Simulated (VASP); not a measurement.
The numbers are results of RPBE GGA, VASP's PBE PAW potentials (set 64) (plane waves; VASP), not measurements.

VASP ran on this input.

**KPOINTS**
```
k-points along high-symmetry lines
10
Line-mode
Reciprocal
  0.000000   0.000000   0.000000 ! GAMMA
  0.000000   0.500000   0.000000 ! X

  0.000000   0.500000   0.000000 ! X
  0.500000   0.500000   0.000000 ! M

  0.500000   0.500000   0.000000 ! M
  0.000000   0.000000   0.000000 ! GAMMA

  0.000000   0.000000   0.000000 ! GAMMA
  0.000000   0.000000   0.500000 ! Z

  0.000000   0.000000   0.500000 ! Z
  0.000000   0.500000   0.500000 ! R

  0.000000   0.500000   0.500000 ! R
  0.500000   0.500000   0.500000 ! A

  0.500000   0.500000   0.500000 ! A
  0.000000   0.000000   0.500000 ! Z

  0.000000   0.500000   0.000000 ! X
  0.000000   0.500000   0.500000 ! R

  0.500000   0.500000   0.000000 ! M
  0.500000   0.500000   0.500000 ! A
```

**POSCAR**
```
CuAu
1
    2.8681177971     0.0000000000     0.0000000000
    0.0000000000     2.8681177971     0.0000000000
   -0.0000000000     0.0000000000     3.7640740449
Cu Au
1 1
Direct
  0.0000000000   0.0000000000   0.0000000000
  0.5000000000   0.5000000000   0.5000000000
```

**INCAR**
```
SYSTEM = CuAu
PREC = Accurate
ENCUT = 520
EDIFF = 1E-7
NELM = 100
ALGO = Normal
LREAL = .FALSE.
LASPH = .TRUE.
ISMEAR = 0
SIGMA = 0.05
GGA = RP
LMAXMIX = 6
LWAVE = .FALSE.
LCHARG = .FALSE.
LORBIT = 11
ICHARG = 11
```

POTCAR, in this order: Cu Au (PBE.64 set). Program: vasp_std. Read from the step before: CHGCAR.

Output

**OUTCAR**
```
 ion  position               nearest neighbor table
   1  0.000  0.000  0.000-   2 2.77   2 2.77   2 2.77   2 2.77   2 2.77   2 2.77   2 2.77   2 2.77
  LATTYP: Found a simple tetragonal cell.
 ALAT       =     2.8681177971
 C/A-ratio  =     1.3123847454
 Subroutine PRICEL returns:
 Original cell was already a primitive cell.
 Subroutine GETGRP returns: Found 16 space group operations
The static configuration has the point symmetry D_4h.
The dynamic configuration has the point symmetry D_4h.
 Subroutine INISYM returns: Found 16 space group operations
   k-points           NKPTS =     90   k-points in BZ     NKDIM =     90   number of bands    NBANDS=     15
   number of dos      NEDOS =    301   number of ions     NIONS =      2
   total plane-waves  NPLWV =  16128
   dimension x,y,z NGX =    24 NGY =   24 NGZ =   28
   dimension x,y,z NGXF=    48 NGYF=   48 NGZF=   56
   ions per type =               1   1
   PREC   = accura    normal or accurate (medium, high low for compatibility)
   ISTART =      0    job   : 0-new  1-cont  2-samecut
   ICHARG =     11    charge: 1-file 2-atom 10-const
   ISPIN  =      1    spin polarized calculation?
   LNONCOLLINEAR =      F non collinear calculations
   LSORBIT =      F    spin-orbit coupling
   INIWAV =      1    electr: 0-lowe 1-rand  2-diag
   ENCUT  =  520.0 eV  38.22 Ry    6.18 a.u.   5.33  5.33  7.00*2*pi/ulx,y,z
...
```

OSZICAR:
```
       N       E                     dE             d eps       ncg     rms          rms(c)
DAV:   1     0.136641047797E+03    0.13664E+03   -0.11620E+04  2778   0.208E+03
DAV:   2     0.127725408843E+00   -0.13651E+03   -0.12845E+03  2728   0.338E+02
DAV:   3    -0.513501888140E+01   -0.52627E+01   -0.51526E+01  3380   0.754E+01
DAV:   4    -0.519241652790E+01   -0.57398E-01   -0.57365E-01  3166   0.686E+00
DAV:   5    -0.519435471038E+01   -0.19382E-02   -0.19381E-02  4162   0.134E+00
DAV:   6    -0.519438624037E+01   -0.31530E-04   -0.31529E-04  3315   0.107E-01
DAV:   7    -0.519438742469E+01   -0.11843E-05   -0.11848E-05  4175   0.172E-02
DAV:   8    -0.519438742733E+01   -0.26407E-08   -0.21864E-08  2469   0.999E-04
   1 F= -.51943874E+01 E0= -.51933099E+01  d E =-.215499E-02
```

OUTCAR:
```
 val. band max:        7.6684988696   @ k =   0.0000   0.5000   0.2222

 cond. band min:       7.6934783060   @ k =   0.0000   0.5000   0.1667



 k-point     1 :       0.0000    0.0000    0.0000
  band No.  band energies     occupation
      1      -1.2043      2.00000
      2       1.8254      2.00000
      3       1.9792      2.00000
      4       4.1393      2.00000
      5       4.1393      2.00000
      6       5.0823      2.00000
      7       5.3654      2.00000
      8       5.9676      2.00000
      9       6.3674      2.00000
     10       6.5593      2.00000
     11       6.5593      2.00000
     12      10.1667      0.00000
     13      15.4711      0.00000
     14      17.8047      0.00000
     15      17.8047      0.00000

 k-point     2 :       0.0000    0.0556    0.0000
  band No.  band energies     occupation
      1      -1.1356      2.00000
      2       1.8606      2.00000
      3       2.0151      2.00000
      4       4.0979      2.00000
      5       4.1541      2.00000
      6       5.0527      2.00000
      7       5.3763      2.00000
      8       5.9649      2.00000
      9       6.3417      2.00000
     10       6.4624      2.00000
     11       6.5464      2.00000
     12      10.3577      0.00000
     13      15.4088      0.00000
     14      17.3668      0.00000
     15      17.9196      0.00000

 k-point     3 :       0.0000    0.1111    0.0000
  band No.  band energies     occupation
      1      -0.9333      2.00000
      2       1.9471      2.00000
      3       2.1377      2.00000
      4       3.9773      2.00000
      5       4.1978      2.00000
      6       4.9668      2.00000
      7       5.4044      2.00000
      8       5.9606      2.00000
      9       6.2314      2.00000
     10       6.2717      2.00000
     11       6.5082      2.00000
     12      10.8692      0.00000
     13      15.0785      0.00000
     14      16.5497      0.00000
     15      18.2557      0.00000

...
```

CuAu is a metal. The "val. band max" and "cond. band min" in the log are only the levels nearest the Fermi level among the k-points sampled on this path, so the space between them is no band gap. The density is held fixed in this step, so its total energy and stress have no physical meaning. Unless said otherwise, spin-orbit coupling is left out, though it shifts the bands of the heavy elements here.

The compound is CuAu in the L1_0 structure. It was relaxed first, which changed the volume by +8 %.
